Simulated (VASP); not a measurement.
# Al32N33 (a cell with a defect) in VASP: further runs

Al32N33 (a cell with a defect) is run at these levels: PBEsol; tasks: single point.

Program: VASP 6.6.1. These are calculated values, not measurements. Logs are shortened: lines on timing, memory, paths and dates and some standing lists are left out, and cuts for length are marked.

### 1 The cell of the first run

The cell holds a defect, 65 atoms: a = 8.755 Å, b = 8.755 Å, c = 8.755 Å, α = 90.00°, β = 90.00°, γ = 90.00°.

### 2 Single point, PBEsol

The input, INCAR:

```
ALGO = Normal
EDIFF = 1E-7
ENCUT = 520
GGA = PS
ISIF = 2
ISMEAR = -1
ISYM = 0
LASPH = True
LCHARG = True
LELF = True
LREAL = Auto
LVHAR = True
LWAVE = False
NBANDS = 168
NELECT = 262.0
NELM = 80
PREC = Accurate
SIGMA = 0.05
```

The input, KPOINTS:

```
Automatic mesh
0
Gamma
  1 1 1
  0.25 0.25 0.25
```

The input, POSCAR:

```
Al32N33
1.0
    8.7554440000      0.0000000000      0.0000000000
    0.0000000000      8.7554440000      0.0000000000
    0.0000000000      0.0000000000      8.7554440000
Al N
32 33
Direct
    0.0001140000      0.0007190000      0.9978850000
    0.0048890000      0.0054580000      0.4980090000
    0.0004720000      0.4992220000      0.0012580000
    0.9976820000      0.5016950000      0.5002130000
    0.4986460000      0.0010490000      0.0012570000
    0.5010430000      0.9983150000      0.5002060000
    0.4984570000      0.4990430000      0.0003890000
    0.4801200000      0.4807120000      0.4871620000
    0.2488260000      0.2494150000      0.9981680000
    0.2443580000      0.2449420000      0.4983870000
    0.2479830000      0.7509400000      0.0010040000
    0.2510940000      0.7488120000      0.5004590000
    0.7503370000      0.2485460000      0.0009950000
    0.7482060000      0.2516490000      0.5004630000
    0.7502300000      0.7508140000      0.0013240000
    0.7694410000      0.7700670000      0.4834920000
    0.2499080000      0.0001220000      0.2487190000
    0.2504290000      0.9987820000      0.7493950000
    0.2465470000      0.4991320000      0.2466300000
    0.2515310000      0.5003900000      0.7499800000
    0.7509050000      0.0039750000      0.2460560000
    0.7490000000      0.9968240000      0.7490990000
    0.7494630000      0.5002000000      0.2481700000
    0.7456560000      0.5039460000      0.7522940000
    0.9995010000      0.2505110000      0.2487260000
    0.9982070000      0.2509730000      0.7493760000
    0.0034510000      0.7515160000      0.2460350000
    0.9962240000      0.7495950000      0.7491080000
    0.4985550000      0.2471040000      0.2466180000
    0.4997870000      0.2521200000      0.7499810000
    0.4995760000      0.7500790000      0.2481700000
    0.5034460000      0.7461920000      0.7522630000
    0.1246110000      0.1252340000      0.1244410000
    0.1246940000      0.1252240000      0.6261430000
    0.1248570000      0.6250430000      0.1246070000
    0.1244350000      0.6252450000      0.6247560000
    0.6244570000      0.1253850000      0.1246080000
    0.6246380000      0.1250770000      0.6247210000
    0.6244670000      0.6250630000      0.1250610000
    0.5647420000      0.5652430000      0.6492480000
    0.3725980000      0.3731920000      0.1251250000
    0.3622390000      0.3628650000      0.6242550000
    0.3734870000      0.8761120000      0.1254280000
    0.3766190000      0.8733210000      0.6249040000
    0.8755060000      0.3740810000      0.1254050000
    0.8727930000      0.3770710000      0.6249380000
    0.8768720000      0.8774320000      0.1249850000
    0.8867190000      0.8873270000      0.6228900000
    0.3743570000      0.1238060000      0.3742970000
    0.3743550000      0.1246700000      0.8750410000
    0.3717380000      0.6242990000      0.3693310000
    0.3700690000      0.6257780000      0.8826310000
    0.8752690000      0.1272530000      0.3740520000
    0.8745030000      0.1249500000      0.8745710000
    0.8792730000      0.6262840000      0.3675670000
    0.8777470000      0.6244980000      0.8824570000
    0.1231930000      0.3749770000      0.3743030000
    0.1240560000      0.3749480000      0.8750570000
    0.1266730000      0.8758510000      0.3740850000
    0.1243980000      0.8751220000      0.8745840000
    0.6237110000      0.3723200000      0.3692910000
    0.6251960000      0.3706390000      0.8826420000
    0.6257240000      0.8798000000      0.3676180000
    0.6239200000      0.8783000000      0.8824250000
    0.6839470000      0.6843430000      0.6427520000
```

Potentials or basis: VASP PAW PBE potentials, release 64 (Al, N).

Run with:

```
$ cat potpaw_PBE.64/Al/POTCAR potpaw_PBE.64/N/POTCAR > POTCAR
$ mpirun -np 1 vasp_std > vasp.out
```

OUTCAR:

```text
EDIFF = 1E-7
   ENCUT = 520
   GGA = PS
   ISIF = 2
   ISMEAR = -1
   ISYM = 0
   LASPH = True
   LREAL = Auto
   NELECT = 262.0
   NELM = 80
   PREC = Accurate

 ion  position               nearest neighbor table
   1  0.000  0.001  0.998-  54 1.89  60 1.89  47 1.89  33 1.90  27 3.08  21 3.08   9 3.08  13 3.08
                            11 3.08  26 3.09  18 3.09  15 3.09  22 3.10  28 3.10  17 3.10  25 3.10
   2  0.005  0.005  0.498-  48 1.83  34 1.86  59 1.90  53 1.90  16 2.92  10 2.97  17 3.06  25 3.06
                            26 3.08  18 3.08  12 3.11  14 3.11  27 3.13  21 3.13  28 3.14  22 3.14
   3  0.000  0.499  0.001-  56 1.85  35 1.89  58 1.89  45 1.89  19 3.04  25 3.07  27 3.08  23 3.08
                             9 3.08  11 3.09  26 3.10  13 3.10  15 3.11  20 3.11  28 3.11  24 3.12
   4  0.998  0.502  0.500-  46 1.89  36 1.89  55 1.90  57 1.91  28 3.08  16 3.09  14 3.09  26 3.09
                            23 3.10  12 3.10  19 3.11  25 3.11  10 3.12  20 3.12  27 3.12  24 3.12
   5  0.499  0.001  0.001-  64 1.85  37 1.89  50 1.89  43 1.89  29 3.04  17 3.07  21 3.08  31 3.08
                             9 3.08  13 3.09  18 3.10  11 3.10  15 3.11  30 3.11  22 3.11  32 3.12
   6  0.501  0.998  0.500-  44 1.89  38 1.90  63 1.90  49 1.91  22 3.08  16 3.09  12 3.09  18 3.09
                            31 3.10  14 3.10  29 3.11  17 3.11  10 3.12  30 3.12  21 3.12  32 3.12
   7  0.498  0.499  0.000-  52 1.89  62 1.89  41 1.90  39 1.90  32 3.07  24 3.07  30 3.08  20 3.08
                            19 3.08  29 3.08  23 3.09  31 3.09   9 3.09  11 3.11  13 3.11  15 3.12
   8  0.480  0.481  0.487-  40 1.76  51 1.88  61 1.88  42 1.89  10 2.92  19 2.94  29 2.94  20 3.05
                            30 3.05  12 3.09  14 3.09  23 3.16  31 3.16  32 3.29  24 3.29
   9  0.249  0.249  0.998-  50 1.89  58 1.89  41 1.89  33 1.89   1 3.08   3 3.08  19 3.08  29 3.08
                             5 3.08  30 3.09  20 3.09   7 3.09  18 3.09  26 3.09  17 3.09  25 3.09
  10  0.244  0.245  0.498-  42 1.83  34 1.86  49 1.90  57 1.90   8 2.92   2 2.97  17 3.06  25 3.06
                            26 3.08  18 3.08   6 3.12   4 3.12  19 3.13  29 3.13  30 3.14  20 3.14
  11  0.248  0.751  0.001-  52 1.85  35 1.88  60 1.89  43 1.90  27 3.03  17 3.08  19 3.08   1 3.08
                            31 3.09   3 3.09  18 3.09   5 3.10  20 3.11   7 3.11  28 3.12  32 3.12
  12  0.251  0.749  0.500-  44 1.89  36 1.89  51 1.90  59 1.91  20 3.08  18 3.09   8 3.09   6 3.09
                             4 3.10  31 3.10  27 3.11   2 3.11  17 3.11  28 3.12  19 3.12  32 3.12
  13  0.750  0.249  0.001-  62 1.85  37 1.88  54 1.89  45 1.90  21 3.03  25 3.08  29 3.08   1 3.08
                            23 3.09   5 3.09  26 3.09   3 3.10  30 3.11   7 3.11  22 3.12  24 3.12
  14  0.748  0.252  0.500-  38 1.89  46 1.89  61 1.90  53 1.91  30 3.08  26 3.09   8 3.09   4 3.09
                             6 3.10  23 3.10  21 3.11   2 3.11  25 3.11  22 3.12  29 3.12  24 3.12
  15  0.750  0.751  0.001-  64 1.88  56 1.88  39 1.90  47 1.91  32 3.07  24 3.07  23 3.08  31 3.08
                            21 3.08  27 3.08  28 3.08  22 3.08   1 3.09   5 3.11   3 3.11   7 3.12
  16  0.769  0.770  0.483-  65 1.75  63 1.88  55 1.88  48 1.90   2 2.92  21 2.92  27 2.92  22 3.06
                            28 3.06   4 3.09   6 3.09  31 3.14  23 3.14  32 3.32  24 3.32
  17  0.250  0.000  0.249-  43 1.87  59 1.88  49 1.89  33 1.89   2 3.06  10 3.06  27 3.07  29 3.07
                             5 3.07  11 3.08  31 3.09   9 3.09   1 3.10  25 3.10   6 3.11  12 3.11
  18  0.250  0.999  0.749-  60 1.90  34 1.90  50 1.90  44 1.90   2 3.08  10 3.08   1 3.09  12 3.09
                             9 3.09  11 3.09   6 3.09   5 3.10  30 3.11  28 3.12  26 3.12  32 3.13
  19  0.247  0.499  0.247-  35 1.87  51 1.89  41 1.89  57 1.90   8 2.94   3 3.04  27 3.07  25 3.07
                            11 3.08   7 3.08   9 3.08   4 3.11  12 3.12  31 3.12  29 3.12  10 3.13
  20  0.252  0.500  0.750-  42 1.90  52 1.91  36 1.91  58 1.91   8 3.05  30 3.07   7 3.08  32 3.08
                            12 3.08   9 3.09  11 3.11   3 3.11  26 3.11   4 3.12  28 3.12  10 3.14
  21  0.751  0.004  0.246-  37 1.87  63 1.88  47 1.89  53 1.90  16 2.92  13 3.03  25 3.07  29 3.07
                             5 3.08   1 3.08  15 3.08  14 3.11   6 3.12  27 3.13  31 3.13   2 3.13
  22  0.749  0.997  0.749-  48 1.90  38 1.91  64 1.91  54 1.92  28 3.06  16 3.06  32 3.07   6 3.08
                            15 3.08   1 3.10   5 3.11  26 3.12  14 3.12  13 3.12  30 3.12   2 3.14
  23  0.749  0.500  0.248-  39 1.89  61 1.89  45 1.90  55 1.90  15 3.08   3 3.08   7 3.09  13 3.09
                            25 3.09  31 3.09   4 3.10  14 3.10  29 3.12  27 3.13  16 3.14   8 3.16
  24  0.746  0.504  0.752-  40 1.90  65 1.93  46 1.93  56 1.94  62 1.94  32 3.00   7 3.07  15 3.07
                            28 3.07  30 3.08   3 3.12   4 3.12  14 3.12  13 3.12  26 3.13   8 3.29
  25  1.000  0.251  0.249-  45 1.87  53 1.88  57 1.89  33 1.89   2 3.06  10 3.06  21 3.07  19 3.07
[... 46 lines left out ...]
  64  0.624  0.878  0.882-   5 1.85  15 1.88  22 1.91  32 1.94
  65  0.684  0.684  0.643-  40 1.48  16 1.75  24 1.93  32 1.93

IMPORTANT INFORMATION: All symmetrisations will be switched off!
NOSYMM: (Re-)initialisation of all symmetry stuff for point group C_1.

----------------------------------------------------------------------------------------

                                     Primitive cell

  volume of cell :     671.1731

  direct lattice vectors                    reciprocal lattice vectors
     8.755444000  0.000000000  0.000000000     0.114214653  0.000000000  0.000000000
     0.000000000  8.755444000  0.000000000     0.000000000  0.114214653  0.000000000
[... 185 lines left out ...]
   LNONCOLLINEAR =      F non collinear calculations
   LSORBIT =      F    spin-orbit coupling
   LASPH  =      T    aspherical Exc in radial PAW
   ENCUT  =  520.0 eV  38.22 Ry    6.18 a.u.  16.28 16.28 16.28*2*pi/ulx,y,z
   NELM   =     80;   NELMIN=  2; NELMDL= -5     # of ELM steps
   EDIFF  = 0.1E-06   stopping-criterion for ELM
   LREAL  =      T    real-space projection
   EDIFFG = 0.1E-05   stopping-criterion for IOM
   NSW    =      0    number of steps for IOM
   IBRION =     -1    ionic relax: 0-MD 1-quasi-New 2-CG
   NFREE  =      0    steps in history (QN), initial steepest desc. (CG)
   ISIF   =      2    stress and relaxation
   ISYM   =      0    0-nonsym 1-usesym 2-fastsym
   POTIM  = 0.5000    time-step for ionic-motion
   TEBEG  =    0.0;   TEEND  =   0.0 temperature during run
   PSTRESS=    0.0 pullay stress
   NELECT =     262.0000    total number of electrons
   NUPDOWN=      -1.0000    fix difference up-down
   EMIN   =  10.00;   EMAX   =-10.00  energy-range for DOS
   EFERMI =   0.00;   METHOD = LEGACY
   ISMEAR =    -1;   SIGMA  =   0.05  broadening in eV -4-tet -1-fermi 0-gaus
   EFERMI_NEDOS =   21; number of points for ismear=-14 and -15
   IALGO  =     38    algorithm
   IMIX   =      4    mixing-type and parameters
     AMIX     =   0.40;   BMIX     =  1.00
     AMIX_MAG =   1.60;   BMIX_MAG =  1.00
  volume/ion in A,a.u.               =      10.33        69.68
  Fermi-wavevector in a.u.,A,eV,Ry     =   1.196457  2.260976 19.476866  1.431509
  Thomas-Fermi vector in A             =   2.332397
   LORBIT       =      0    0 simple, 1 ext, 2 COOP (PROOUT), +10 PAW based schemes
   GGA     = PS    functional components
   LHFCALC =     F    Hartree Fock is set to
   AEXX    =    0.0000 exact exchange contribution
   IVDW    =     0    specifies the selected vdW correction
   LEPSILON=     F    determine dielectric tensor
   LRPA    =     F    only Hartree local field effects (RPA)
 non-spin polarized calculation
  energy-cutoff  :      520.00
  volume of cell :      671.17
 maximum number of plane-waves:     18052
 NGX is ok and might be reduce to    70
   NGX = 33   NGY = 33   NGZ = 33

 number of electron     261.9999963 magnetization

 Free energy of the ion-electron system (eV)
  ---------------------------------------------------
  ext. energy  EPLUGINS =         0.00000000
  ---------------------------------------------------
  free energy    TOTEN  =      -495.59985054 eV

  energy without entropy =     -495.59985053  energy(sigma->0) =     -495.59985054

 E-fermi :   8.7628     XC(G=0): -11.1769

 val. band max:        7.7743871932   @ k =  -0.2500   0.2500   0.2500
 cond. band min:       9.7582923606   @ k =  -0.2500  -0.2500   0.2500
 fundamental gap:      1.9839051673
 Fermi energy:         8.7627637448

 k-point     1 :       0.2500    0.2500    0.2500
  band No.  band energies     occupation
      1     -10.6609      2.00000
      2      -8.8288      2.00000
      3      -8.3167      2.00000
      4      -8.3011      2.00000
      5      -8.1554      2.00000
      6      -7.8228      2.00000
[... 573 lines left out ...]
    142      11.6261      0.00000
    143      11.7216      0.00000
 [bands above 143 left out]

------------------------ aborting loop because EDIFF is reached ----------------------------------------

  FORCE on cell =-STRESS in cart. coord.  units (eV):
  Direction    XX          YY          ZZ          XY          YZ          ZX
  --------------------------------------------------------------------------------------
  -------------------------------------------------------------------------------------
  Total       20.9982144     21.0029431     27.0064978      7.2101365     -1.1013050     -1.0697120
  in kB       50.1254662     50.1367542     64.4680193     17.2115327     -2.6289582     -2.5535415
  external PRESSURE =      54.9100799 kB  Pullay stress =       0.0000000 kB

 VOLUME and BASIS-vectors are now :
 -----------------------------------------------------------------------------
  energy-cutoff  :      520.00
  volume of cell :      671.17
      direct lattice vectors                 reciprocal lattice vectors
     8.755444000  0.000000000  0.000000000     0.114214653  0.000000000  0.000000000
     0.000000000  8.755444000  0.000000000     0.000000000  0.114214653  0.000000000
     0.000000000  0.000000000  8.755444000     0.000000000  0.000000000  0.114214653

 POSITION                                       TOTAL-FORCE (eV/Angst)
 -----------------------------------------------------------------------------------
      0.00100      0.00630      8.73693         0.021649      0.019801      0.002385
      0.04281      0.04779      4.36029         0.031784      0.034305     -0.023886
      0.00413      4.37091      0.01101         0.025234      0.018175      0.008940
      8.73515      4.39256      4.37959         0.030927      0.001442      0.007714
      4.36587      0.00918      0.01101         0.018610      0.023252      0.004445
      4.38685      8.74069      4.37953         0.012369      0.030615      0.005486
[... 57 lines left out ...]
      5.46270      7.68991      7.72602         0.000515      0.006108     -0.007152
      5.98826      5.99173      5.62758         0.124239      0.133455      0.170252
 -----------------------------------------------------------------------------------
    total drift:                               -0.002958      0.009520     -0.015479

  FREE ENERGIE OF THE ION-ELECTRON SYSTEM (eV)
  ---------------------------------------------------
  free  energy   TOTEN  =      -495.5998505419 eV

  energy  without entropy=     -495.5998505331  energy(sigma->0) =     -495.59985054
```

It took 33 min on 1 thread of AMD EPYC 7R43 (Zen 3), shared host; peak memory 0.78 GiB.

Results:

```yaml
Free_energy: -495.5999 eV
Largest_force: 0.272 eV/Å
```

Forces on the atoms (eV/Å):
```
Al   0.022  0.020  0.002
Al   0.032  0.034 -0.024
Al   0.025  0.018  0.009
Al   0.031  0.001  0.008
Al   0.019  0.023  0.004
Al   0.012  0.031  0.005
Al   0.026  0.024  0.020
Al   0.017  0.014 -0.035
Al   0.020  0.024  0.007
Al   0.013  0.022 -0.033
Al   0.010  0.023  0.018
Al   0.029  0.007  0.018
Al   0.027  0.011  0.023
Al   0.013  0.034  0.012
Al   0.031  0.027 -0.006
Al   0.012 -0.002 -0.016
Al   0.019  0.028  0.004
Al   0.022  0.014  0.006
Al   0.029  0.011  0.018
Al   0.032  0.016 -0.011
Al   0.011  0.024 -0.007
Al   0.013  0.007  0.018
Al   0.029  0.017 -0.009
Al   0.019  0.001  0.008
Al   0.030  0.025  0.004
Al   0.020  0.023  0.010
Al   0.019  0.004 -0.007
Al   0.008  0.016  0.020
Al   0.010  0.035  0.018
Al   0.016  0.040 -0.013
Al   0.022  0.025 -0.005
Al   0.003  0.011  0.005
N   -0.019 -0.024 -0.005
N   -0.033 -0.032  0.012
N   -0.025 -0.001 -0.012
N   -0.018 -0.019 -0.011
N   -0.001 -0.023 -0.011
N   -0.022 -0.027 -0.006
N   -0.025 -0.020  0.004
N   -0.136 -0.134 -0.193
N   -0.020 -0.025 -0.003
N   -0.013 -0.017  0.054
N   -0.013 -0.027 -0.004
N   -0.027 -0.015 -0.004
N   -0.030 -0.015 -0.003
N   -0.021 -0.013 -0.011
N   -0.021 -0.018  0.004
N   -0.041 -0.041  0.035
N   -0.018 -0.033 -0.016
N   -0.020 -0.029  0.001
N   -0.050 -0.030 -0.006
N    0.019  0.000 -0.010
N   -0.027 -0.028 -0.003
N   -0.011 -0.006  0.005
N   -0.053 -0.013 -0.003
N    0.003  0.002 -0.008
N   -0.030 -0.022 -0.015
N   -0.024 -0.024 -0.004
N   -0.024 -0.024 -0.009
N   -0.009 -0.014  0.004
N   -0.031 -0.051 -0.001
N   -0.002  0.017 -0.009
N   -0.026 -0.043 -0.007
N    0.001  0.006 -0.007
N    0.124  0.133  0.170
```

Caveat: the k points lie up to 0.72 Å⁻¹ apart; the cell carries a net charge on a neutralising background, which shifts energy and pressure; the cell is charged against a uniform background, so pressure and absolute levels hang on convention; the PAW data sets were made with another functional, which shifts forces and pressure a little.

(Continued in part 2 of 2.)
